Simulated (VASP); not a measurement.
An input for Quantum ESPRESSO's pw.x (written as the equivalent of a VASP run, and not itself run):

```
&CONTROL
  calculation = 'scf'
  pseudo_dir = './pseudo'
  outdir = './out'
  tprnfor = .true.
  tstress = .true.
/
&SYSTEM
  ibrav = 0
  nat = 8
  ntyp = 2
  ecutwfc = 80
  occupations = 'smearing'
  smearing = 'fermi-dirac'
  degauss = 0.009996
  input_dft = 'pbesol'
  noncolin = .true.
  lspinorb = .true.
/
&ELECTRONS
  conv_thr = 7.3e-08
  electron_maxstep = 100
/
ATOMIC_SPECIES
  Rb 85.468 Rb.upf
  Sb 121.760 Sb.upf
CELL_PARAMETERS angstrom
     6.3752100    0.0000000    0.0000000
    -3.1876050    5.5210940    0.0000000
     0.0000000    0.0000000   11.2666300
ATOMIC_POSITIONS crystal
  Rb   0.0000000  0.0000000  0.2500000
  Rb   0.0000000  0.0000000  0.7500000
  Rb   0.3333330  0.6666670  0.5823400
  Rb   0.6666670  0.3333330  0.4176600
  Rb   0.6666670  0.3333330  0.0823400
  Rb   0.3333330  0.6666670  0.9176600
  Sb   0.3333330  0.6666670  0.2500000
  Sb   0.6666670  0.3333330  0.7500000
K_POINTS automatic
  3 3 2 0 0 0
```

Question: Translate this input to VASP (INCAR, KPOINTS, POSCAR, choice of POTCAR).

Answer: One answer among several that fit: 
File POSCAR:
```
Rb3Sb
1
    6.3752100000     0.0000000000     0.0000000000
   -3.1876050000     5.5210940000     0.0000000000
    0.0000000000     0.0000000000    11.2666300000
Rb Sb
6 2
Direct
  0.0000000000   0.0000000000   0.2500000000
  0.0000000000   0.0000000000   0.7500000000
  0.3333330000   0.6666670000   0.5823400000
  0.6666670000   0.3333330000   0.4176600000
  0.6666670000   0.3333330000   0.0823400000
  0.3333330000   0.6666670000   0.9176600000
  0.3333330000   0.6666670000   0.2500000000
  0.6666670000   0.3333330000   0.7500000000
```

**INCAR**
```
SYSTEM = Rb3Sb
PREC = Accurate; ENCUT = 300; LREAL = .False.
LASPH = .True.
EDIFF = 1E-6; NELM = 100; ALGO = Normal
LMAXMIX = 4
ISMEAR = -1; SIGMA = 0.136
GGA = PS; GGA_COMPAT = .False.
MAGMOM = 24*0.0; LSORBIT = .True.; LNONCOLLINEAR = .True.
ISIF = 2
LWAVE = .False.; LCHARG = .False.; LORBIT = 11
```

File KPOINTS:
```
Regular mesh
0
G
 3 3 2
0 0 0
```

POTCAR, in this order: Rb_sv Sb (PBE.64 set). Program: vasp_ncl.

Limits of the translation: the potentials are each code's own (VASP's PAW set, PseudoDojo norm-conserving files, fully relativistic, in pw.x), so ENCUT and ecutwfc are chosen apart and not converted; conv_thr bounds pw.x's estimated SCF error, while EDIFF bounds the energy change between steps.

The structure comes from a computed database's Rb3Sb entry (P6_3/mmc); how it stands against other phases isn't given here. The cell was not relaxed at this level. The k-mesh is coarse (spacing up to 0.38 per Å, 2π included), so the numbers may not be converged in it. The run is one of a series of settings (GGA_COMPAT = .FALSE., LNONCOLLINEAR = .TRUE., LSORBIT = .TRUE., MAGMOM = 0.0 0.0 0.0 0.0 0.0 0.0 0.0 0.0 0.0 0.0 0.0 0.0 0.0 0.0 0.0 0.0 0.0 0.0 0.0 0.0 0.0 0.0 0.0 0.0, program vasp_ncl against the base run), some of them coarse on purpose.
